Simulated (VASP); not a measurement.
# YAu (Pm-3m) in VASP: further runs, part 2 of 2

VASP 6.6.1.

### 4 Electric field gradients, PBEsol (12.40 Å³/atom)

This run uses another cell than the first one, of 12.40 Å³/atom.

INCAR

```
  PREC = Accurate
  ENCUT = 520
  EDIFF = 1E-8
  ISMEAR = -1
  SIGMA = 0.05
  LREAL = False
  LASPH = True
  NELM = 60
  ALGO = Normal
  ISIF = 2
  LWAVE = False
  LCHARG = False
  GGA = PS
  LEFG = True
  NBANDS = 18
```

KPOINTS

```
Automatic mesh
0
Gamma
  10 10 10
```

POSCAR

```
YAu
1.0
    2.9159644021      0.0000000000      0.0000000000
    0.0000000000      2.9159644021      0.0000000000
    0.0000000000      0.0000000000      2.9159644021
Y Au
1 1
Direct
    0.5000000000      0.5000000000      0.5000000000
    0.0000000000      0.0000000000      0.0000000000
```

Potentials or basis: VASP PAW PBE potentials, release 64 (Y_sv, Au).

Launch:

```console
cat potpaw_PBE.64/Y_sv/POTCAR potpaw_PBE.64/Au/POTCAR > POTCAR
mpirun -np 1 vasp_std > vasp.out
```

OUTCAR:

```text
PREC = Accurate
   ENCUT = 520
   EDIFF = 1E-8
   ISMEAR = -1
   LREAL = False
   LASPH = True
   NELM = 60
   ISIF = 2
   GGA = PS

 ion  position               nearest neighbor table
   1  0.500  0.500  0.500-   2 2.53   2 2.53   2 2.53   2 2.53   2 2.53   2 2.53   2 2.53   2 2.53

   2  0.000  0.000  0.000-   1 2.53   1 2.53   1 2.53   1 2.53   1 2.53   1 2.53   1 2.53   1 2.53

  LATTYP: Found a simple cubic cell.
 ALAT       =     2.9159644021

  Lattice vectors:

 A1 = (   2.9159644021,   0.0000000000,   0.0000000000)
 A2 = (   0.0000000000,   2.9159644021,   0.0000000000)
 A3 = (   0.0000000000,   0.0000000000,   2.9159644021)

Analysis of symmetry for initial positions (statically):
=====================================================================
 Subroutine PRICEL returns:
 Original cell was already a primitive cell.

 Routine SETGRP: Setting up the symmetry group for a
 simple cubic supercell.

 Subroutine GETGRP returns: Found 48 space group operations
 (whereof 48 operations were pure point group operations)
 out of a pool of 48 trial point group operations.

The static configuration has the point symmetry O_h .

Analysis of symmetry for dynamics (positions and initial velocities):
=====================================================================
 Subroutine PRICEL returns:
 Original cell was already a primitive cell.

 Routine SETGRP: Setting up the symmetry group for a
 simple cubic supercell.

 Subroutine GETGRP returns: Found 48 space group operations
 (whereof 48 operations were pure point group operations)
[... 156 lines left out ...]

 k-point     1 :       0.0000    0.0000    0.0000
  band No.  band energies     occupation
      1     -28.7184      2.00000
      2      -8.0938      2.00000
      3      -8.0938      2.00000
      4      -8.0938      2.00000
      5       2.9009      2.00000
      6       2.9009      2.00000
[... 481 lines left out ...]
      5       3.9378      2.00000
      6       5.2093      2.00000
[... 10 lines left out ...]
     17      27.9465      0.00000
     18      28.4260      0.00000

 [... further k-points ...]

------------------------ aborting loop because EDIFF is reached ----------------------------------------

  FORCE on cell =-STRESS in cart. coord.  units (eV):
  Direction    XX          YY          ZZ          XY          YZ          ZX
  --------------------------------------------------------------------------------------
  -------------------------------------------------------------------------------------
  Total       30.4714377     30.4714377     30.4714377      0.0000000      0.0000000      0.0000000
  in kB     1969.0505887   1969.0505887   1969.0505887      0.0000000      0.0000000      0.0000000
  external PRESSURE =    1969.0505887 kB  Pullay stress =       0.0000000 kB

 VOLUME and BASIS-vectors are now :
 -----------------------------------------------------------------------------
  energy-cutoff  :      520.00
  volume of cell :       24.79
      direct lattice vectors                 reciprocal lattice vectors
     2.915964402  0.000000000  0.000000000     0.342939715  0.000000000  0.000000000
     0.000000000  2.915964402  0.000000000     0.000000000  0.342939715  0.000000000
     0.000000000  0.000000000  2.915964402     0.000000000  0.000000000  0.342939715

 POSITION                                       TOTAL-FORCE (eV/Angst)
 -----------------------------------------------------------------------------------
      1.45798      1.45798      1.45798         0.000000      0.000000      0.000000
      0.00000      0.00000      0.00000         0.000000      0.000000      0.000000
 -----------------------------------------------------------------------------------
    total drift:                                0.000000      0.000000     -0.000000

  FREE ENERGIE OF THE ION-ELECTRON SYSTEM (eV)
  ---------------------------------------------------
  free  energy   TOTEN  =        -5.1661134181 eV

  energy  without entropy=       -5.1573382032  energy(sigma->0) =       -5.16172581

 Electric field gradients (V/A^2)
---------------------------------------------------------------------
 ion       V_xx      V_yy      V_zz      V_xy      V_xz      V_yz
---------------------------------------------------------------------
   1       0.000     0.000     0.000     0.000    -0.000     0.000
   2       0.000    -0.000    -0.000     0.000    -0.000     0.000
---------------------------------------------------------------------

 Electric field gradients after diagonalization (V/A^2)
 (convention: |V_zz| > |V_xx| > |V_yy|)
----------------------------------------------------------------------
 ion       V_xx      V_yy      V_zz     asymmetry (V_yy - V_xx)/ V_zz
----------------------------------------------------------------------
   1       0.000     0.000     0.000      -0.049
   2      -0.000     0.000    -0.000      -0.786
----------------------------------------------------------------------

           NMR quadrupolar parameters

 Cq : quadrupolar parameter    Cq=e*Q*V_zz/h
 eta: asymmetry parameters     (V_yy - V_xx)/ V_zz
 Q  : nuclear electric quadrupole moment in mb (millibarn)
----------------------------------------------------------------------
 ion       Cq(MHz)       eta       Q (mb)
----------------------------------------------------------------------
   1       0.000      -0.049       1.000
   2      -0.000      -0.786       1.000
----------------------------------------------------------------------
```

It took 15 s on 1 thread of Intel Xeon Platinum 8488C (Sapphire Rapids), shared host; peak memory 0.17 GiB.

What came out:

```yaml
Free_energy: -5.1661 eV
Pressure: 196.9 GPa
Band_gap_on_the_k_mesh: zero (bands 11 and 12 overlap by 6.44 eV)
Largest_electric_field_gradient_by_atom: zero within the noise of the run
```

Caveat: the cell stands under pressure; the PAW data sets were made with another functional, which shifts forces and pressure a little; spin-orbit coupling is left out, which moves the levels of the heavy elements.

### 5 Overview

| cell | gap on the mesh (eV) | pressure (GPa) |
| --- | --- | --- |
| a = 2.622 Å, 2 atoms | none | 598.6 |
| a = 2.727 Å, 2 atoms | none | 404.6 |
| a = 2.916 Å, 2 atoms | none | 196.9 |

Alike in all rows: task electric field gradients; level PBEsol; potentials or basis VASP PAW PBE potentials, release 64 (Y_sv, Au); no spin polarisation; k mesh 10 × 10 × 10; cutoff (eV) 520; smearing fermi-dirac 0.05 eV.

Caveats: the cell stands under pressure; the PAW data sets were made with another functional, which shifts forces and pressure a little; spin-orbit coupling is left out, which moves the levels of the heavy elements.

Absolute energies hang on the potentials; compare differences alone.
